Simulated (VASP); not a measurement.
Input:

```xyz
10
Lattice="2.7257 1.5737 4.8306 -2.7257 1.5737 4.8306 0.0000 -3.1474 4.8306" Properties=species:S:1:pos:R:3 pbc="T T T"
Zn     0.0000     0.0000     4.1167
Zn     0.0000     0.0000    11.3626
Sn     0.0000     0.0000     0.0267
Sn     0.0000     0.0000     7.2726
O      1.8534    -0.1709     8.2733
O     -0.7787     1.6906     8.2733
O     -1.0747    -1.5196     8.2733
O     -1.6510     0.0541     5.8580
O      0.8723     1.4028     5.8580
O      0.7787    -1.4569     5.8580
```

All values below come from PBEsol GGA, VASP's PBE PAW potentials (set 64) (plane waves; VASP). Settings: 400 eV cut-off, 6×6×6 Γ-centred mesh shifted by (0.5, 0.5, 0.5), Gaussian smearing of 0.010 eV, potentials Zn Sn_d O.

At this cut-off the stress carries a Pulay error, which pulls relaxed volumes low.

Give the stress tensor in GPa (positive for a compressed cell).

```
-19.86    0.00    0.00
  0.00  -19.86    0.00
  0.00    0.00  -18.20
```
The pressure is its mean diagonal, -19.30 GPa.

The structure comes from a computed database's ZnSnO3 entry; how it stands against other phases isn't given here. The cell was not relaxed at this level.
